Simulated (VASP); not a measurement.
# Au (I4/mmm) in VASP: notebook

The runs below take Au through single point, with PBEsol.

Program: VASP 6.6.1. These are calculated values, not measurements. Logs are shortened: lines on timing, memory, paths and dates and some standing lists are left out, and cuts for length are marked.

## 1. The cell of the first run

It takes space group I4/mmm (No. 139, tetragonal). The conventional cell has a = 2.850 Å, b = 2.850 Å, c = 4.206 Å, α = 90.00°, β = 90.00°, γ = 90.00°. Within 3.8 Å of Au (site symmetry 4/mmm) lie 12 Au at 2.85 to 2.91 Å.

## 2. Single point, PBEsol

INCAR

```
SYSTEM = Au
  ALGO = Normal
  EDIFF = 1E-7
  ENCUT = 520
  GGA = PS
  ISIF = 2
  ISMEAR = -1
  LASPH = .TRUE.
  LCHARG = .TRUE.
  LELF = .TRUE.
  LREAL = .FALSE.
  LVHAR = .TRUE.
  LWAVE = .FALSE.
  NBANDS = 18
  NELM = 100
  PREC = Accurate
  SIGMA = 0.05
```

KPOINTS

```
k-points
0
G
  15 15 11
  0 0 0
```

POSCAR

```
Au
1.0
    2.8496439662      0.0000000000      0.0000000000
    0.0000000000      2.8496439662      0.0000000000
    0.0000000000      0.0000000000      4.2059813100
Au
2
Direct
    0.0000000000      0.0000000000      0.0000000000
    0.5000000000      0.5000000000      0.5000000000
```

Potentials or basis: VASP PAW PBE potentials, release 64 (Au).

Command:

```console
cat potpaw_PBE.64/Au/POTCAR > POTCAR
mpirun -np 1 vasp_std > vasp.out
```

OUTCAR:

```text
SYSTEM = Au
   EDIFF = 1E-7
   ENCUT = 520
   GGA = PS
   ISIF = 2
   ISMEAR = -1
   LASPH = .TRUE.
   LREAL = .FALSE.
   NELM = 100
   PREC = Accurate

 ion  position               nearest neighbor table
   1  0.000  0.000  0.000-   2 2.91   2 2.91   2 2.91   2 2.91   2 2.91   2 2.91   2 2.91   2 2.91

   2  0.500  0.500  0.500-   1 2.91   1 2.91   1 2.91   1 2.91   1 2.91   1 2.91   1 2.91   1 2.91

  LATTYP: Found a simple tetragonal cell.
 ALAT       =     2.8496439662
 C/A-ratio  =     1.4759672997

  Lattice vectors:

 A1 = (   2.8496439662,   0.0000000000,   0.0000000000)
 A2 = (   0.0000000000,   2.8496439662,   0.0000000000)
 A3 = (   0.0000000000,   0.0000000000,   4.2059813100)

Analysis of symmetry for initial positions (statically):
=====================================================================
 Subroutine PRICEL returns following result:

  LATTYP: Found a body centered tetragonal cell.
 ALAT       =     2.8496439662
 C/A-ratio  =     1.4759672997

  Lattice vectors:

 A1 = (   1.4248219831,  -1.4248219831,  -2.1029906550)
 A2 = (  -1.4248219831,   1.4248219831,  -2.1029906550)
 A3 = (   1.4248219831,   1.4248219831,   2.1029906550)

   2 primitive cells build up your supercell.

 Routine SETGRP: Setting up the symmetry group for a
 simple tetragonal supercell.

 Subroutine GETGRP returns: Found 16 space group operations
 (whereof 16 operations were pure point group operations)
 out of a pool of 16 trial point group operations.

The static configuration has the point symmetry D_4h.

Analysis of symmetry for dynamics (positions and initial velocities):
=====================================================================
 Subroutine PRICEL returns following result:

  LATTYP: Found a body centered tetragonal cell.
 ALAT       =     2.8496439662
 C/A-ratio  =     1.4759672997

  Lattice vectors:

 A1 = (   1.4248219831,  -1.4248219831,  -2.1029906550)
 A2 = (  -1.4248219831,   1.4248219831,  -2.1029906550)
 A3 = (   1.4248219831,   1.4248219831,   2.1029906550)

   2 primitive cells build up your supercell.

 Routine SETGRP: Setting up the symmetry group for a
 simple tetragonal supercell.

 Subroutine GETGRP returns: Found 16 space group operations
 (whereof 16 operations were pure point group operations)
 out of a pool of 16 trial point group operations.

The dynamic configuration has the point symmetry D_4h.

 Subroutine INISYM returns: Found 16 space group operations
 (whereof 16 operations are pure point group operations),
 and found     2 'primitive' translations

----------------------------------------------------------------------------------------

                                     Primitive cell

  volume of cell :      17.0773

  direct lattice vectors                    reciprocal lattice vectors
     1.424821983 -1.424821983 -2.102990655     0.350921031  0.000000000 -0.237756644
    -1.424821983  1.424821983 -2.102990655    -0.000000000  0.350921031 -0.237756644
     1.424821983  1.424821983  2.102990655     0.350921031  0.350921031  0.000000000

  length of vectors
     2.912525547  2.912525547  2.912525547     0.423879455  0.423879455  0.496277282

  position of ions in fractional coordinates (direct lattice)
     0.000000000  0.000000000  0.000000000

  ion indices of the primitive-cell ions
   primitive index   ion index
                 1           1

----------------------------------------------------------------------------------------

 KPOINTS: k-points

Automatic generation of k-mesh.
 Grid dimensions read from file:
 generate k-points for:   15   15   11

 Generating k-lattice:

  Cartesian coordinates                     Fractional coordinates (reciprocal lattice)
     0.023394735  0.000000000  0.000000000     0.066666667  0.000000000  0.000000000
     0.000000000  0.023394735  0.000000000     0.000000000  0.066666667  0.000000000
     0.000000000  0.000000000  0.021614240     0.000000000  0.000000000  0.090909091

  Length of vectors
     0.023394735  0.023394735  0.021614240

  Shift w.r.t. Gamma in fractional coordinates (k-lattice)
     0.000000000  0.000000000  0.000000000

 Subroutine IBZKPT returns following result:
 ===========================================

 Found    216 irreducible k-points:

 Following reciprocal coordinates:
            Coordinates               Weight
  0.000000  0.000000  0.000000      1.000000
  0.066667  0.000000  0.000000      4.000000
  0.133333  0.000000  0.000000      4.000000
  0.200000  0.000000  0.000000      4.000000
  0.266667  0.000000  0.000000      4.000000
  0.333333  0.000000  0.000000      4.000000
[... 16 lines left out ...]
  0.266667  0.200000  0.000000      8.000000
  0.333333  0.200000  0.000000      8.000000
 [... further k-points ...]
   k-points           NKPTS =    216   k-points in BZ     NKDIM =    216   number of bands    NBANDS=     18
   number of dos      NEDOS =    301   number of ions     NIONS =      2
   total plane-waves  NPLWV =  18432
   dimension x,y,z NGX =    24 NGY =   24 NGZ =   32
   dimension x,y,z NGXF=    48 NGYF=   48 NGZF=   64
   ions per type =               2
   NGX,Y,Z   is equivalent  to a cutoff of  14.00, 14.00, 12.65 a.u.
   NGXF,Y,Z  is equivalent  to a cutoff of  28.00, 28.00, 25.30 a.u.
 SYSTEM =  Au
   PREC   = accura    normal or accurate (medium, high low for compatibility)
   ISTART =      0    job   : 0-new  1-cont  2-samecut
   ICHARG =      2    charge: 1-file 2-atom 10-const
   ISPIN  =      1    spin polarized calculation?
   LNONCOLLINEAR =      F non collinear calculations
   LSORBIT =      F    spin-orbit coupling
   LASPH  =      T    aspherical Exc in radial PAW
   ENCUT  =  520.0 eV  38.22 Ry    6.18 a.u.   5.30  5.30  7.82*2*pi/ulx,y,z
   NELM   =    100;   NELMIN=  2; NELMDL= -5     # of ELM steps
   EDIFF  = 0.1E-06   stopping-criterion for ELM
   LREAL  =      F    real-space projection
   EDIFFG = 0.1E-05   stopping-criterion for IOM
   NSW    =      0    number of steps for IOM
   IBRION =     -1    ionic relax: 0-MD 1-quasi-New 2-CG
   NFREE  =      0    steps in history (QN), initial steepest desc. (CG)
   ISIF   =      2    stress and relaxation
   ISYM   =      2    0-nonsym 1-usesym 2-fastsym
   POTIM  = 0.5000    time-step for ionic-motion
   TEBEG  =    0.0;   TEEND  =   0.0 temperature during run
   PSTRESS=    0.0 pullay stress
   NELECT =      22.0000    total number of electrons
   NUPDOWN=      -1.0000    fix difference up-down
   EMIN   =  10.00;   EMAX   =-10.00  energy-range for DOS
   EFERMI =   0.00;   METHOD = LEGACY
   ISMEAR =    -1;   SIGMA  =   0.05  broadening in eV -4-tet -1-fermi 0-gaus
   EFERMI_NEDOS =   21; number of points for ismear=-14 and -15
   IALGO  =     38    algorithm
   IMIX   =      4    mixing-type and parameters
     AMIX     =   0.40;   BMIX     =  1.00
     AMIX_MAG =   1.60;   BMIX_MAG =  1.00
  volume/ion in A,a.u.               =      17.08       115.24
  Fermi-wavevector in a.u.,A,eV,Ry     =   1.413838  2.671766 27.197188  1.998937
  Thomas-Fermi vector in A             =   2.535442
   LORBIT       =      0    0 simple, 1 ext, 2 COOP (PROOUT), +10 PAW based schemes
   GGA     = PS    functional components
   LHFCALC =     F    Hartree Fock is set to
   AEXX    =    0.0000 exact exchange contribution
   IVDW    =     0    specifies the selected vdW correction
   LEPSILON=     F    determine dielectric tensor
   LRPA    =     F    only Hartree local field effects (RPA)
 non-spin polarized calculation
  energy-cutoff  :      520.00
  volume of cell :       34.15
 maximum number of plane-waves:       936
 NGX is ok and might be reduce to    24
   NGX = 11   NGY = 11   NGZ = 15

 number of electron      22.0000005 magnetization

 Free energy of the ion-electron system (eV)
  ---------------------------------------------------
  ext. energy  EPLUGINS =         0.00000000
  ---------------------------------------------------
  free energy    TOTEN  =        -7.84775563 eV

  energy without entropy =       -7.84296417  energy(sigma->0) =       -7.84535990

 E-fermi :   9.2955     XC(G=0): -12.8722

 val. band max:        9.2953914887   @ k =   0.2000   0.0667   0.2727
 cond. band min:       9.3008039064   @ k =   0.3333   0.2667   0.4545
 fundamental gap:      0.0054124176
 Fermi energy:         9.2954698801

 k-point     1 :       0.0000    0.0000    0.0000
  band No.  band energies     occupation
      1      -0.6548      2.00000
      2       2.1409      2.00000
      3       2.4937      2.00000
      4       4.3197      2.00000
      5       4.7124      2.00000
      6       4.7124      2.00000
[... 10 lines left out ...]
     17      26.8340      0.00000
     18      27.2550      0.00000

 k-point     2 :       0.0667    0.0000    0.0000
  band No.  band energies     occupation
      1      -0.5482      2.00000
      2       2.2127      2.00000
      3       2.5557      2.00000
      4       4.3705      2.00000
      5       4.6640      2.00000
      6       4.7440      2.00000
[... 10 lines left out ...]
     17      27.2298      0.00000
     18      27.2601      0.00000

 k-point     3 :       0.1333    0.0000    0.0000
  band No.  band energies     occupation
      1      -0.2357      2.00000
      2       2.3868      2.00000
      3       2.7659      2.00000
      4       4.5055      2.00000
      5       4.5314      2.00000
      6       4.8377      2.00000
[... 10 lines left out ...]
     17      25.8563      0.00000
     18      27.1056      0.00000

 k-point     4 :       0.2000    0.0000    0.0000
  band No.  band energies     occupation
      1       0.2599      2.00000
      2       2.5939      2.00000
      3       3.1390      2.00000
      4       4.3467      2.00000
      5       4.6634      2.00000
      6       4.9896      2.00000
[... 375 lines left out ...]
      4       3.8593      2.00000
      5       4.6881      2.00000
      6       5.2254      2.00000
[... 10 lines left out ...]
     17      25.3822      0.00000
     18      25.6001      0.00000

 k-point    23 :       0.2667    0.2000    0.0000
  band No.  band energies     occupation
      1       1.6482      2.00000
      2       3.3347      2.00000
      3       3.6395      2.00000
      4       3.9225      2.00000
      5       4.2372      2.00000
      6       5.1497      2.00000
[... 10 lines left out ...]
     17      23.9947      0.00000
     18      25.9180      0.00000

 k-point    24 :       0.3333    0.2000    0.0000
  band No.  band energies     occupation
      1       2.1985      2.00000
      2       3.4327      2.00000
      3       3.4575      2.00000
      4       3.8557      2.00000
      5       4.1842      2.00000
      6       4.9443      2.00000
[... 10 lines left out ...]
     17      22.6478      0.00000
     18      25.1921      0.00000

 [... further k-points ...]

------------------------ aborting loop because EDIFF is reached ----------------------------------------

  FORCE on cell =-STRESS in cart. coord.  units (eV):
  Direction    XX          YY          ZZ          XY          YZ          ZX
  --------------------------------------------------------------------------------------
  -------------------------------------------------------------------------------------
  Total       -0.0580143     -0.0580143     -0.4038481      0.0000000     -0.0000000     -0.0000000
  in kB       -2.7214305     -2.7214305    -18.9443649      0.0000000     -0.0000000     -0.0000000
  external PRESSURE =      -8.1290753 kB  Pullay stress =       0.0000000 kB

 VOLUME and BASIS-vectors are now :
 -----------------------------------------------------------------------------
  energy-cutoff  :      520.00
  volume of cell :       34.15
      direct lattice vectors                 reciprocal lattice vectors
     2.849643966  0.000000000  0.000000000     0.350921031  0.000000000  0.000000000
     0.000000000  2.849643966  0.000000000     0.000000000  0.350921031  0.000000000
     0.000000000  0.000000000  4.205981310     0.000000000  0.000000000  0.237756644

 POSITION                                       TOTAL-FORCE (eV/Angst)
 -----------------------------------------------------------------------------------
      0.00000      0.00000      0.00000         0.000000      0.000000     -0.000000
      1.42482      1.42482      2.10299        -0.000000     -0.000000      0.000000
 -----------------------------------------------------------------------------------
    total drift:                                0.000000      0.000000     -0.000000

  FREE ENERGIE OF THE ION-ELECTRON SYSTEM (eV)
  ---------------------------------------------------
  free  energy   TOTEN  =        -7.8477556324 eV

  energy  without entropy=       -7.8429641682  energy(sigma->0) =       -7.84535990
```

It took 2.1 min on 1 thread of AMD EPYC 7R13, shared host; peak memory 0.2 GiB.

What came out:

* Free energy: -7.8478 eV
* Pressure: -0.8 GPa
* Band gap on the k mesh: zero (bands 11 and 12 overlap by 6.73 eV)

Caveat: the PAW data sets were made with another functional, which shifts forces and pressure a little; spin-orbit coupling is left out, which moves the levels of the heavy elements.

## 3. Single point, PBEsol

This run uses another cell than the first one, of 17.27 Å³/atom.

INCAR

```
SYSTEM = Au
PREC = Accurate
ENCUT = 520
EDIFF = 1E-7
ISMEAR = -1
SIGMA = 0.05
LREAL = .FALSE.
LASPH = .TRUE.
NELM = 60
ALGO = Normal
ISIF = 2
LWAVE = .FALSE.
LCHARG = .TRUE.
GGA = PS
LELF = .TRUE.
LVHAR = .TRUE.
NBANDS = 18
```

KPOINTS

```
regular mesh
0
G
  15 15 11
  0 0 0
```

POSCAR

```
Au
1.0
    2.8657980950      0.0000000000      0.0000000000
    0.0000000000      2.8657980950      0.0000000000
    0.0000000000      0.0000000000      4.2059813100
Au
2
Direct
    0.0000000000      0.0000000000      0.0000000000
    0.5000000000      0.5000000000      0.5000000000
```

Potentials or basis: VASP PAW PBE potentials, release 64 (Au).

Command:

```console
cat potpaw_PBE.64/Au/POTCAR > POTCAR
mpirun -np 1 vasp_std > vasp.out
```

It took 2.3 min on 1 thread of AMD EPYC 7R13, shared host; peak memory 0.21 GiB.

Results (log left out):

```yaml
Free_energy: -7.8449 eV
Pressure: -2.7 GPa
Band_gap_on_the_k_mesh: zero (bands 11 and 12 overlap by 6.66 eV)
```

Stress tensor (GPa, compression positive):
```
-2.32  0.00  0.00
 0.00 -2.32  0.00
 0.00  0.00 -3.51
```

Levels at points of the mesh, in eV from the Fermi level:
```tsv
k point	band 8	band 9	band 10	band 11	band 12	band 13	band 14	band 15
(0.00, 0.00, 0.00)	-2.99	-2.01	-1.70	-1.70	0.54	5.02	10.30	10.30
```

Caveat: the PAW data sets were made with another functional, which shifts forces and pressure a little; spin-orbit coupling is left out, which moves the levels of the heavy elements.

The gap in the log of VASP goes by the Fermi energy; the results here count the filled bands.